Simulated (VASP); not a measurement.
A convergence study with VASP on TaCo3 (space group Pm-3m): one setting is varied, all else stays as given below, so the limit is that of these other settings.

```
Co3Ta
1.0
    3.53976     0.00000     0.00000
    0.00000     3.53976     0.00000
    0.00000     0.00000     3.53976
Ta Co
1 3
Direct
  0.00000   0.00000   0.00000
  0.00000   0.50000   0.50000
  0.50000   0.00000   0.50000
  0.50000   0.50000   0.00000
```

Level of theory: PBEsol GGA, VASP's PBE PAW potentials (set 64) (plane waves; VASP). The tightest run used: 550 eV cut-off, 14×14×14 Monkhorst-Pack mesh, first-order Methfessel-Paxton smearing of 0.10 eV, potentials Ta_pv Co.

```
setting     E (eV/atom)  pressure (GPa)  moment (μB)  irreducible k-points
----------  -----------  --------------  -----------  --------------------
1×1×1 mesh      -8.5615            5.14       -0.260                     1
2×2×2 mesh      -9.3398           10.12        0.122                     1
3×3×3 mesh      -9.2167           12.85        0.597                     4
4×4×4 mesh      -9.2029           12.46        0.490                     4
5×5×5 mesh      -9.1942           12.43        0.317                    10
6×6×6 mesh      -9.1938           11.85        0.381                    10
7×7×7 mesh      -9.2004           11.98        0.000                    20
```

Problem. These are the cheaper rows. Estimate the results at 14×14×14 mesh, and how far the last row shown lies from them.

Solution. 
```json
[
 {"quantity": "E (eV/atom)", "tightest run": "-9.2003", "last row shown is off by": "-0.0001"},
 {"quantity": "pressure (GPa)", "tightest run": "11.97", "last row shown is off by": "0.01"},
 {"quantity": "moment (μB)", "tightest run": "0.000", "last row shown is off by": "0.000"}
]
```

The structure comes from a computed database's TaCo3 entry (Pm-3m); how it stands against other phases isn't given here. The cell was not relaxed at this level.
